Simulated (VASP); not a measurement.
```
Mg26S27
1.0
    0.00000     8.53792     8.53792
    8.53792     0.00000     8.53792
    8.53792     8.53792     0.00000
Mg S
26 27
Cartesian
  0.00000   0.00000   0.00000
  2.84597   2.84597   0.00000
  5.69195   5.69195   0.00000
  2.84597   0.00000   2.84597
  5.69194   2.84597   2.84597
  8.53792   5.69195   2.84597
  5.69195   0.00000   5.69195
  8.53792   2.84597   5.69195
 11.38389   5.69195   5.69195
  0.00000   2.84597   2.84597
  2.84597   5.69194   2.84597
  5.69195   8.53792   2.84597
  2.84597   2.84597   5.69194
  5.69194   5.69194   5.69194
  5.69195   2.84597   8.53792
  8.53792   5.69194   8.53792
 11.38389   8.53792   8.53792
  0.00000   5.69195   5.69195
  2.84597   8.53792   5.69195
  5.69195  11.38389   5.69195
  2.84597   5.69195   8.53792
  5.69194   8.53792   8.53792
  8.53792  11.38389   8.53792
  5.69195   5.69195  11.38389
  8.53792   8.53792  11.38389
 11.38389  11.38389  11.38389
  4.26896   4.26896   4.26896
  7.09964   7.07821   4.24485
  9.96660  10.00084   4.23554
  7.11493   4.26896   7.11493
  9.99727   7.15481   7.08770
 12.80687   9.96090   7.11493
  9.96090   4.26896   9.96090
 12.80687   7.11493   9.96090
 15.65285   9.96090   9.96090
  4.26896   7.11493   7.11493
  7.07771   9.94690   7.06899
  9.96090  12.80687   7.11493
  7.11493   7.11493   9.96090
  9.96090   9.96090   9.96090
 12.80687  12.80687   9.96090
  9.96090   7.11493  12.80687
 12.80687   9.96090  12.80687
 15.65285  12.80687  12.80687
  4.26896   9.96090   9.96090
  7.11493  12.80687   9.96090
  9.96090  15.65285   9.96090
  7.11493   9.96090  12.80687
  9.96090  12.80687  12.80687
 12.80687  15.65285  12.80687
  9.96090   9.96090  15.65285
 12.80687  12.80687  15.65285
 15.65285  15.65285  15.65285
```
Cell charge -1.

Level of theory: PBE GGA, VASP's PBE PAW potentials (set 64) (plane waves; VASP). Settings: PREC = Normal, LREAL = Auto, ISYM = 0, NELECT = 215.0, EDIFF = 1E-5, 400 eV cut-off, 1×1×1 Γ-centred mesh, Gaussian smearing of 0.050 eV, potentials Mg S. The cell's moment is fixed (NUPDOWN = 1).

The cell is charged, with a uniform compensating background. The supercell is sampled at Γ alone, which is coarse: total energies, pressure and levels can be off, energies of defects by several tenths of an eV. The run has a spin-polarised start.

Problem. The ions are relaxed. Which structure does the run end with?

Solution. 
```
Mg26S27
1.0
    0.00000     8.53792     8.53792
    8.53792     0.00000     8.53792
    8.53792     8.53792     0.00000
Mg S
26 27
Direct
  0.00074   0.00074   0.99925
  0.00044   0.00032   0.33389
  0.00034   0.00042   0.66536
  0.00311   0.33248   0.99859
  0.00024   0.33207   0.33384
  0.00256   0.33273   0.66583
  0.00076   0.66586   0.99926
  0.00074   0.66594   0.33415
  0.00351   0.66483   0.66607
  0.33274   0.00237   0.99898
  0.33207   0.00026   0.33383
  0.33256   0.00315   0.66580
  0.33263   0.33251   0.99829
  0.33260   0.33267   0.33635
  0.33274   0.66675   0.00060
  0.33225   0.66425   0.33809
  0.33242   0.66477   0.66607
  0.66594   0.00073   0.99920
  0.66587   0.00075   0.33411
  0.66514   0.00287   0.66586
  0.66682   0.33274   0.99994
  0.66466   0.33223   0.33714
  0.66436   0.33215   0.66556
  0.66676   0.66645   0.00073
  0.66586   0.66584   0.33416
  0.66676   0.66658   0.66607
  0.25029   0.25031   0.24968
  0.24626   0.24705   0.58009
  0.24694   0.24607   0.92671
  0.25030   0.58355   0.24970
  0.24722   0.59054   0.58188
  0.25039   0.58347   0.91696
  0.25067   0.91515   0.25017
  0.25044   0.91604   0.58378
  0.25029   0.91595   0.91695
  0.58350   0.25039   0.24921
  0.59090   0.24657   0.58079
  0.58354   0.25028   0.91656
  0.58325   0.58322   0.24992
  0.58337   0.58319   0.58363
  0.58329   0.58324   0.91676
  0.58329   0.91658   0.25001
  0.58352   0.91578   0.58365
  0.58360   0.91580   0.91694
  0.91594   0.25046   0.24982
  0.91539   0.25062   0.58392
  0.91600   0.25031   0.91677
  0.91660   0.58328   0.25014
  0.91606   0.58353   0.58364
  0.91594   0.58341   0.91702
  0.91674   0.91666   0.24999
  0.91631   0.91608   0.58380
  0.91667   0.91673   0.91662
```
Cell charge -1. The cell ends with 1.00 μB, on the first 30 sites 0.00 0.00 0.00 0.00 0.00 0.00 0.00 0.00 0.00 0.00 0.00 0.00 0.00 0.00 0.00 0.00 0.00 0.00 0.00 0.00 0.00 0.00 0.00 0.00 0.00 0.00 0.02 0.13 0.13 0.00 μB.

Problem. How much energy does the relaxation gain?

Solution. The energy (σ→0) changes by -3.5 meV/atom, in 11 ionic steps.

The cell is a supercell with a defect, built from a database entry that may be metastable or hypothetical: vac_Mg, charge -1.
